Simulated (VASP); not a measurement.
# CdPd (CdPd in the L10 ordering) (P4/mmm) in VASP: a series of runs

Runs on CdPd (CdPd in the L10 ordering). Level: PBEsol. Tasks: single point, relaxation of cell and atoms.

All numbers are computed with VASP 6.6.1; they aren't measurements. Logs are shortened: lines on timing, memory, paths and dates and some standing lists are left out, and cuts for length are marked.

## Step 1: The cell of the first run

It takes space group P4/mmm (No. 123, tetragonal). Conventional cell: a = 3.002 Å, b = 3.002 Å, c = 3.655 Å, α = 90.00°, β = 90.00°, γ = 90.00°. Cd (site symmetry 4/mmm) has 8 Pd at 2.80 Å and 6 Cd at 3.00 to 3.66 Å within 3.7 Å. Within 3.7 Å of Pd (site symmetry 4/mmm) lie 8 Cd at 2.80 Å and 6 Pd at 3.00 to 3.66 Å.

## Step 2: Single point, PBEsol

Contents of INCAR:

```
SYSTEM = CdPd
  ALGO = Normal
  EDIFF = 1E-6
  ENCUT = 520
  GGA = PS
  ISIF = 2
  ISMEAR = 0
  LASPH = .TRUE.
  LCHARG = .FALSE.
  LREAL = .FALSE.
  LWAVE = .FALSE.
  NBANDS = 18
  NELM = 100
  PREC = Accurate
  SIGMA = 0.1
```

Contents of KPOINTS:

```
k-points
0
G
  10 10 8
  0 0 0
```

Contents of POSCAR:

```
CdPd
1.0
    3.0020343314      0.0000000000      0.0000000000
    0.0000000000      3.0020343314      0.0000000000
    0.0000000000      0.0000000000      3.6552288241
Cd Pd
1 1
Direct
    0.0000000000      0.0000000000      0.0000000000
    0.5000000000      0.5000000000      0.5000000000
```

Potentials or basis: VASP PAW PBE potentials, release 64 (Cd, Pd).

Command:

```bash
> cat potpaw_PBE.64/Cd/POTCAR potpaw_PBE.64/Pd/POTCAR > POTCAR
> mpirun -np 1 vasp_std > vasp.out
```

OUTCAR:

```text
SYSTEM = CdPd
   EDIFF = 1E-6
   ENCUT = 520
   GGA = PS
   ISIF = 2
   ISMEAR = 0
   LASPH = .TRUE.
   LREAL = .FALSE.
   NELM = 100
   PREC = Accurate

 ion  position               nearest neighbor table
   1  0.000  0.000  0.000-   2 2.80   2 2.80   2 2.80   2 2.80   2 2.80   2 2.80   2 2.80   2 2.80

   2  0.500  0.500  0.500-   1 2.80   1 2.80   1 2.80   1 2.80   1 2.80   1 2.80   1 2.80   1 2.80

  LATTYP: Found a simple tetragonal cell.
 ALAT       =     3.0020343314
 C/A-ratio  =     1.2175839516

  Lattice vectors:

 A1 = (   3.0020343314,   0.0000000000,   0.0000000000)
 A2 = (   0.0000000000,   3.0020343314,   0.0000000000)
 A3 = (   0.0000000000,   0.0000000000,   3.6552288241)

Analysis of symmetry for initial positions (statically):
=====================================================================
 Subroutine PRICEL returns:
 Original cell was already a primitive cell.

 Routine SETGRP: Setting up the symmetry group for a
 simple tetragonal supercell.

 Subroutine GETGRP returns: Found 16 space group operations
 (whereof 16 operations were pure point group operations)
 out of a pool of 16 trial point group operations.

The static configuration has the point symmetry D_4h.

Analysis of symmetry for dynamics (positions and initial velocities):
=====================================================================
 Subroutine PRICEL returns:
 Original cell was already a primitive cell.

 Routine SETGRP: Setting up the symmetry group for a
 simple tetragonal supercell.

 Subroutine GETGRP returns: Found 16 space group operations
 (whereof 16 operations were pure point group operations)
 out of a pool of 16 trial point group operations.

The dynamic configuration has the point symmetry D_4h.

 Subroutine INISYM returns: Found 16 space group operations
 (whereof 16 operations are pure point group operations),
 and found     1 'primitive' translations

----------------------------------------------------------------------------------------

                                     Primitive cell

  volume of cell :      32.9417

  direct lattice vectors                    reciprocal lattice vectors
     3.002034331  0.000000000  0.000000000     0.333107450  0.000000000  0.000000000
     0.000000000  3.002034331  0.000000000     0.000000000  0.333107450  0.000000000
     0.000000000  0.000000000  3.655228824     0.000000000  0.000000000  0.273580683

  length of vectors
     3.002034331  3.002034331  3.655228824     0.333107450  0.333107450  0.273580683

  position of ions in fractional coordinates (direct lattice)
     0.000000000  0.000000000  0.000000000
     0.500000000  0.500000000  0.500000000

  ion indices of the primitive-cell ions
   primitive index   ion index
                 1           1
                 2           2

----------------------------------------------------------------------------------------

 KPOINTS: k-points

Automatic generation of k-mesh.
 Grid dimensions read from file:
 generate k-points for:   10   10    8

 Generating k-lattice:

  Cartesian coordinates                     Fractional coordinates (reciprocal lattice)
     0.033310745  0.000000000  0.000000000     0.100000000  0.000000000  0.000000000
     0.000000000  0.033310745  0.000000000     0.000000000  0.100000000  0.000000000
     0.000000000  0.000000000  0.034197585     0.000000000  0.000000000  0.125000000

  Length of vectors
     0.033310745  0.033310745  0.034197585

  Shift w.r.t. Gamma in fractional coordinates (k-lattice)
     0.000000000  0.000000000  0.000000000

 Subroutine IBZKPT returns following result:
 ===========================================

 Found    105 irreducible k-points:

 Following reciprocal coordinates:
            Coordinates               Weight
  0.000000  0.000000  0.000000      1.000000
  0.100000  0.000000  0.000000      4.000000
  0.200000  0.000000  0.000000      4.000000
  0.300000  0.000000  0.000000      4.000000
  0.400000  0.000000  0.000000      4.000000
  0.500000  0.000000  0.000000      2.000000
[... 16 lines left out ...]
  0.100000  0.000000  0.125000      8.000000
  0.200000  0.000000  0.125000      8.000000
 [... further k-points ...]
   k-points           NKPTS =    105   k-points in BZ     NKDIM =    105   number of bands    NBANDS=     18
   number of dos      NEDOS =    301   number of ions     NIONS =      2
   total plane-waves  NPLWV =  16128
   dimension x,y,z NGX =    24 NGY =   24 NGZ =   28
   dimension x,y,z NGXF=    48 NGYF=   48 NGZF=   56
   ions per type =               1   1
   NGX,Y,Z   is equivalent  to a cutoff of  13.29, 13.29, 12.73 a.u.
   NGXF,Y,Z  is equivalent  to a cutoff of  26.58, 26.58, 25.47 a.u.
 SYSTEM =  CdPd
   PREC   = accura    normal or accurate (medium, high low for compatibility)
   ISTART =      0    job   : 0-new  1-cont  2-samecut
   ICHARG =      2    charge: 1-file 2-atom 10-const
   ISPIN  =      1    spin polarized calculation?
   LNONCOLLINEAR =      F non collinear calculations
   LSORBIT =      F    spin-orbit coupling
   LASPH  =      T    aspherical Exc in radial PAW
   ENCUT  =  520.0 eV  38.22 Ry    6.18 a.u.   5.58  5.58  6.80*2*pi/ulx,y,z
   NELM   =    100;   NELMIN=  2; NELMDL= -5     # of ELM steps
   EDIFF  = 0.1E-05   stopping-criterion for ELM
   LREAL  =      F    real-space projection
   EDIFFG = 0.1E-04   stopping-criterion for IOM
   NSW    =      0    number of steps for IOM
   IBRION =     -1    ionic relax: 0-MD 1-quasi-New 2-CG
   NFREE  =      0    steps in history (QN), initial steepest desc. (CG)
   ISIF   =      2    stress and relaxation
   ISYM   =      2    0-nonsym 1-usesym 2-fastsym
   POTIM  = 0.5000    time-step for ionic-motion
   TEBEG  =    0.0;   TEEND  =   0.0 temperature during run
   PSTRESS=    0.0 pullay stress
   NELECT =      22.0000    total number of electrons
   NUPDOWN=      -1.0000    fix difference up-down
   EMIN   =  10.00;   EMAX   =-10.00  energy-range for DOS
   EFERMI =   0.00;   METHOD = LEGACY
   ISMEAR =     0;   SIGMA  =   0.10  broadening in eV -4-tet -1-fermi 0-gaus
   EFERMI_NEDOS =   21; number of points for ismear=-14 and -15
   IALGO  =     38    algorithm
   IMIX   =      4    mixing-type and parameters
     AMIX     =   0.40;   BMIX     =  1.00
     AMIX_MAG =   1.60;   BMIX_MAG =  1.00
  volume/ion in A,a.u.               =      16.47       111.15
  Fermi-wavevector in a.u.,A,eV,Ry     =   1.430981  2.704161 27.860727  2.047706
  Thomas-Fermi vector in A             =   2.550767
   LORBIT       =      0    0 simple, 1 ext, 2 COOP (PROOUT), +10 PAW based schemes
   GGA     = PS    functional components
   LHFCALC =     F    Hartree Fock is set to
   AEXX    =    0.0000 exact exchange contribution
   IVDW    =     0    specifies the selected vdW correction
   LEPSILON=     F    determine dielectric tensor
   LRPA    =     F    only Hartree local field effects (RPA)
 non-spin polarized calculation
 Gauss-broadening in eV      SIGMA  =   0.10
  energy-cutoff  :      520.00
  volume of cell :       32.94
 maximum number of plane-waves:       910
 NGX is ok and might be reduce to    24
   NGX = 11   NGY = 11   NGZ = 13

 number of electron      22.0000005 magnetization

 Free energy of the ion-electron system (eV)
  ---------------------------------------------------
  ext. energy  EPLUGINS =         0.00000000
  ---------------------------------------------------
  free energy    TOTEN  =        -7.99335804 eV

  energy without entropy =       -7.99189584  energy(sigma->0) =       -7.99262694

 E-fermi :   6.3567     XC(G=0): -12.6980

 val. band max:        6.3376682669   @ k =   0.5000   0.5000   0.0000
 cond. band min:       6.3623791654   @ k =   0.5000   0.1000   0.5000
 fundamental gap:      0.0247108985
 Fermi energy:         6.3567440542

 k-point     1 :       0.0000    0.0000    0.0000
  band No.  band energies     occupation
      1      -3.0854      2.00000
      2      -2.9273      2.00000
      3      -2.3785      2.00000
      4      -1.9821      2.00000
      5      -1.9821      2.00000
      6      -1.7119      2.00000
[... 10 lines left out ...]
     17      21.5417      0.00000
     18      22.7119      0.00000

 k-point     2 :       0.1000    0.0000    0.0000
  band No.  band energies     occupation
      1      -3.0294      2.00000
      2      -2.8353      2.00000
      3      -2.2127      2.00000
      4      -2.0251      2.00000
      5      -1.9652      2.00000
      6      -1.7499      2.00000
[... 10 lines left out ...]
     17      22.7813      0.00000
     18      22.9586      0.00000

 k-point     3 :       0.2000    0.0000    0.0000
  band No.  band energies     occupation
      1      -2.9257      2.00000
      2      -2.5993      2.00000
      3      -2.1361      2.00000
      4      -1.9207      2.00000
      5      -1.8480      2.00000
      6      -1.6612      2.00000
[... 10 lines left out ...]
     17      22.4498      0.00000
     18      22.8452      0.00000

 k-point     4 :       0.3000    0.0000    0.0000
  band No.  band energies     occupation
      1      -2.8162      2.00000
      2      -2.3380      2.00000
      3      -2.2697      2.00000
      4      -1.9666      2.00000
      5      -1.8645      2.00000
      6      -0.7086      2.00000
[... 375 lines left out ...]
      4      -1.9755      2.00000
      5      -1.9755      2.00000
      6      -1.7053      2.00000
[... 10 lines left out ...]
     17      21.4931      0.00000
     18      22.8909      0.00000

 k-point    23 :       0.1000    0.0000    0.1250
  band No.  band energies     occupation
      1      -3.0109      2.00000
      2      -2.7915      2.00000
      3      -2.1263      2.00000
      4      -1.9648      2.00000
      5      -1.8910      2.00000
      6      -1.7438      2.00000
[... 10 lines left out ...]
     17      22.4168      0.00000
     18      23.1484      0.00000

 k-point    24 :       0.2000    0.0000    0.1250
  band No.  band energies     occupation
      1      -2.9125      2.00000
      2      -2.5490      2.00000
      3      -2.2133      2.00000
      4      -1.9431      2.00000
      5      -1.8365      2.00000
      6      -1.3898      2.00000
[... 10 lines left out ...]
     17      21.5589      0.00000
     18      23.4262      0.00000

 [... further k-points ...]

------------------------ aborting loop because EDIFF is reached ----------------------------------------

  FORCE on cell =-STRESS in cart. coord.  units (eV):
  Direction    XX          YY          ZZ          XY          YZ          ZX
  --------------------------------------------------------------------------------------
  -------------------------------------------------------------------------------------
  Total        0.1772630      0.1772630      0.2150359      0.0000000      0.0000000      0.0000000
  in kB        8.6214998      8.6214998     10.4586510      0.0000000      0.0000000      0.0000000
  external PRESSURE =       9.2338836 kB  Pullay stress =       0.0000000 kB

 VOLUME and BASIS-vectors are now :
 -----------------------------------------------------------------------------
  energy-cutoff  :      520.00
  volume of cell :       32.94
      direct lattice vectors                 reciprocal lattice vectors
     3.002034331  0.000000000  0.000000000     0.333107450  0.000000000  0.000000000
     0.000000000  3.002034331  0.000000000     0.000000000  0.333107450  0.000000000
     0.000000000  0.000000000  3.655228824     0.000000000  0.000000000  0.273580683

 POSITION                                       TOTAL-FORCE (eV/Angst)
 -----------------------------------------------------------------------------------
      0.00000      0.00000      0.00000         0.000000      0.000000      0.000000
      1.50102      1.50102      1.82761         0.000000      0.000000      0.000000
 -----------------------------------------------------------------------------------
    total drift:                                0.000000      0.000000     -0.000000

  FREE ENERGIE OF THE ION-ELECTRON SYSTEM (eV)
  ---------------------------------------------------
  free  energy   TOTEN  =        -7.9933580424 eV

  energy  without entropy=       -7.9918958431  energy(sigma->0) =       -7.99262694
```

Wall time 25 s (1 thread of AMD EPYC 9R45 (Zen 5), shared host); peak memory 0.16 GiB.

Results:

| Item | Value |
| --- | --- |
| Free energy | -7.9934 eV |
| Pressure | 0.9 GPa |
| Band gap on the k mesh | zero (band 11 reaches 10.31 eV, above the bottom of band 12 at 4.75 eV) |

Stress tensor (GPa, compression positive):
```
0.86 0.00 0.00
0.00 0.86 0.00
0.00 0.00 1.05
```

Caveat: the PAW data sets were made with another functional, which shifts forces and pressure a little.

## Step 3: Relaxation of cell and atoms, PBEsol

Contents of INCAR:

```
SYSTEM = CdPd
PREC     = Accurate       ! precision mode
ENCUT    = 600            ! plane-wave cutoff, eV
EDIFF    = 1E-7           ! SCF threshold, eV
ISMEAR   = 0              ! smearing method
SIGMA    = 0.1            ! smearing width, eV
LREAL    = .False.        ! projectors in reciprocal space
LASPH    = .True.         ! aspherical terms in the spheres
NELM     = 60             ! most SCF steps
ALGO     = Normal         ! electronic algorithm
ISIF     = 3              ! what is computed and relaxed
LWAVE    = .False.        ! write WAVECAR
LCHARG   = .False.        ! write CHGCAR
GGA      = PS             ! functional
IBRION   = 2              ! ionic algorithm
NSW      = 100            ! ionic steps
EDIFFG   = -0.005         ! ionic threshold
```

Contents of KPOINTS:

```
Automatic mesh
0
Gamma
  10 10 8
  0 0 0
```

Contents of POSCAR:

```
CdPd
1.0
    2.9895426696      0.0000000000      0.0000000000
    0.0000000000      2.9895426696      0.0000000000
    0.0000000000      0.0000000000      3.6895467648
Cd Pd
1 1
Direct
    0.0000000000      0.0000000000      0.0000000000
    0.5000000000      0.5000000000      0.5000000000
```

Potentials or basis: VASP PAW PBE potentials, release 64 (Cd, Pd).

Command:

```bash
> cat potpaw_PBE.64/Cd/POTCAR potpaw_PBE.64/Pd/POTCAR > POTCAR
> mpirun -np 1 vasp_std > vasp.out
```

Wall time 79 s (1 thread of AMD EPYC 9R45 (Zen 5), shared host); peak memory 0.18 GiB.

The run converged. Its results:

```
Free energy                            : -7.9942 eV
Relaxed volume                         : 16.57 Å³/atom
Relaxed cell                           : a = 3.005 Å, b = 3.005 Å, c = 3.670 Å, α = 90.00°, β = 90.00°, γ = 90.00°
Space group after relaxing (to 0.05 Å) : P4/mmm (No. 123)
Energy gained by relaxing              : 0.3 meV/atom
Ionic steps                            : 5
Pressure after relaxing                : 0.0 GPa
Band gap on the k mesh                 : zero (band 11 reaches 10.22 eV, above the bottom of band 12 at 4.68 eV)
```

The path:
```
step  energy change (eV)  largest force (eV/Å)  pressure (GPa)  volume (Å³)
   1              0.0000                0.0000            0.68        32.97
   2             -0.0001                0.0000           -0.71        33.31
   3             -0.0004                0.0000           -0.08        33.15
   4             -0.0006                0.0000           -0.06        33.15
   5             -0.0007                0.0000            0.01        33.13
```

Final structure:
```
CELL_PARAMETERS angstrom
3.00467 0.00000 0.00000
0.00000 3.00467 0.00000
0.00000 0.00000 3.66996
ATOMIC_POSITIONS crystal
Cd 0.00000 0.00000 0.00000
Pd 0.50000 0.50000 0.50000
```

Levels at points of the mesh, in eV from the Fermi level:
| k point | band 9 | band 10 | band 11 | band 12 | band 13 | band 14 |
| --- | --- | --- | --- | --- | --- | --- |
| (0.00, 0.00, 0.00) | -1.72 | -1.72 | -1.41 | 2.81 | 8.38 | 8.38 |
| (0.50, 0.00, 0.00) | -3.39 | -2.44 | -1.93 | 0.30 | 10.02 | 10.05 |
| (0.50, 0.50, 0.00) | -2.18 | -0.80 | 0.01 | 0.01 | 4.93 | 5.58 |
| (0.00, 0.00, 0.50) | -2.38 | -2.38 | -1.83 | -1.51 | 13.03 | 13.03 |
| (0.50, 0.00, 0.50) | -1.74 | -1.47 | -1.44 | -0.78 | 3.22 | 3.79 |
| (0.50, 0.50, 0.50) | -1.66 | -0.79 | 3.93 | 5.60 | 5.60 | 5.64 |

Caveat: the PAW data sets were made with another functional, which shifts forces and pressure a little.
